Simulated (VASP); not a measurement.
Method: PBE GGA, VASP's PBE PAW potentials (set 64) (plane waves; VASP).

Input for VASP

INCAR:
```
LREAL = F
ENCUT = 400   # plane-wave cut-off (eV)
SYSTEM = SrO
EDIFF = 1E-6
LWAVE = F
LCHARG = F
ISIF = 2   # forces and stress, cell fixed
SIGMA = 0.01   # width (eV)
LASPH = T   # aspherical one-centre terms
ISMEAR = -1
PREC = Accurate
LMAXMIX = 4
NELM = 100
GGA = PE   # PBE
ALGO = Normal   # blocked Davidson
```

**POSCAR**
```
SrO
1
    0.0000000000     2.5321090000     2.5321090000
    2.5321090000     0.0000000000     2.5321090000
    2.5321090000     2.5321090000     0.0000000000
Sr O
1 1
Direct
  0.4986770000   0.4986230000   0.5050850000
  0.0013230000   0.0013770000  -0.0050850000
```

### KPOINTS
```
Automatic mesh
0
Gamma
8 8 8
0 0 0
```

POTCAR, in this order: Sr_sv O (PBE.64 set). Program: vasp_std.

Output of the run:

OSZICAR:
```
       N       E                     dE             d eps       ncg     rms          rms(c)
DAV:   1     0.562705868146E+02    0.56271E+02   -0.70148E+03  6300   0.103E+03
DAV:   2    -0.111502255843E+02   -0.67421E+02   -0.61969E+02  8548   0.220E+02
DAV:   3    -0.141232549034E+02   -0.29730E+01   -0.29586E+01  9476   0.418E+01
DAV:   4    -0.141815331154E+02   -0.58278E-01   -0.58271E-01  7924   0.400E+00
DAV:   5    -0.141820466841E+02   -0.51357E-03   -0.51356E-03  8328   0.354E-01    0.186E+01
DAV:   6    -0.120980360025E+02    0.20840E+01   -0.98146E+00  7160   0.240E+01    0.218E+01
DAV:   7    -0.120103493336E+02    0.87687E-01   -0.49341E-01  8028   0.618E+00    0.126E+01
DAV:   8    -0.120001429308E+02    0.10206E-01   -0.12317E-01  6784   0.384E+00    0.875E-01
DAV:   9    -0.120006610807E+02   -0.51815E-03   -0.13268E-02  8944   0.953E-01    0.196E-01
DAV:  10    -0.120012960179E+02   -0.63494E-03   -0.10886E-03  6552   0.331E-01    0.562E-02
DAV:  11    -0.120013858814E+02   -0.89863E-04   -0.16043E-04  7608   0.110E-01    0.408E-02
DAV:  12    -0.120013987067E+02   -0.12825E-04   -0.24824E-05  6740   0.486E-02    0.203E-02
DAV:  13    -0.120013974200E+02    0.12868E-05   -0.36709E-06  7868   0.209E-02    0.245E-03
DAV:  14    -0.120013972769E+02    0.14303E-06   -0.31124E-07  3716   0.533E-03
   1 F= -.12001397E+02 E0= -.12001397E+02  d E =-.783085E-14
```

**OUTCAR**
```
------------------------ aborting loop because EDIFF is reached ----------------------------------------
  FORCE on cell =-STRESS in cart. coord.  units (eV):
  Direction    XX          YY          ZZ          XY          YZ          ZX
  --------------------------------------------------------------------------------------
  Total        1.0898454      1.0901484      1.0850159     -0.0018277      0.0013512      0.0013325
  in kB       53.7772153     53.7921626     53.5389051     -0.0901838      0.0666733      0.0657493
  external PRESSURE =      53.7027610 kB  Pullay stress =       0.0000000 kB
  volume of cell :       32.47
      direct lattice vectors                 reciprocal lattice vectors
     0.000000000  2.532109000  2.532109000    -0.197463853  0.197463853  0.197463853
     2.532109000  0.000000000  2.532109000     0.197463853 -0.197463853  0.197463853
     2.532109000  2.532109000  0.000000000     0.197463853  0.197463853 -0.197463853
  FREE ENERGIE OF THE ION-ELECTRON SYSTEM (eV)
  ---------------------------------------------------
  free  energy   TOTEN  =       -12.0013972769 eV

  energy  without entropy=      -12.0013972769  energy(sigma->0) =      -12.00139728
```
(Selected blocks of OUTCAR.)

### OUTCAR
```
 val. band max:        1.8707472502   @ k =   0.0000   0.0000   0.0000

 cond. band min:       5.1248257946   @ k =   0.5000   0.0000   0.5000


 Fermi energy:         2.1381504402

 k-point     1 :       0.0000    0.0000    0.0000
  band No.  band energies     occupation
      1     -30.3504      2.00000
      2     -13.2744      2.00000
      3     -11.9339      2.00000
      4     -11.9339      2.00000
      5     -11.9316      2.00000
      6       1.8698      2.00000
      7       1.8705      2.00000
      8       1.8707      2.00000
      9       6.1989      0.00000
     10       8.1966      0.00000
     11       8.1977      0.00000
     12       8.2015      0.00000

 k-point     2 :       0.1250    0.0000    0.0000
  band No.  band energies     occupation
      1     -30.3261      2.00000
      2     -13.6384      2.00000
      3     -11.9482      2.00000
      4     -11.9473      2.00000
      5     -11.6220      2.00000
      6       1.4110      2.00000
      7       1.6617      2.00000
      8       1.6644      2.00000
      9       6.9129      0.00000
     10       8.0449      0.00000
     11       8.5182      0.00000
     12       8.5227      0.00000

 k-point     3 :       0.0000    0.1250    0.0000
  band No.  band energies     occupation
      1     -30.3261      2.00000
      2     -13.6384      2.00000
      3     -11.9482      2.00000
      4     -11.9473      2.00000
      5     -11.6220      2.00000
      6       1.4110      2.00000
      7       1.6617      2.00000
      8       1.6644      2.00000
      9       6.9129      0.00000
     10       8.0449      0.00000
     11       8.5182      0.00000
     12       8.5227      0.00000

 k-point     4 :       0.0000    0.0000    0.1250
  band No.  band energies     occupation
      1     -30.3261      2.00000
      2     -13.6379      2.00000
      3     -11.9474      2.00000
      4     -11.9473      2.00000
      5     -11.6233      2.00000
      6       1.4130      2.00000
...
```

At this cut-off the stress carries a Pulay error, which pulls relaxed volumes low.

The structure is a computed database's rock-salt SrO entry with its lattice scaled by 0.98, hence most of the pressure, and its atoms moved slightly off their ideal sites, which splits levels that symmetry would keep degenerate; how it stands against other phases isn't given here. The cell was not relaxed at this level.
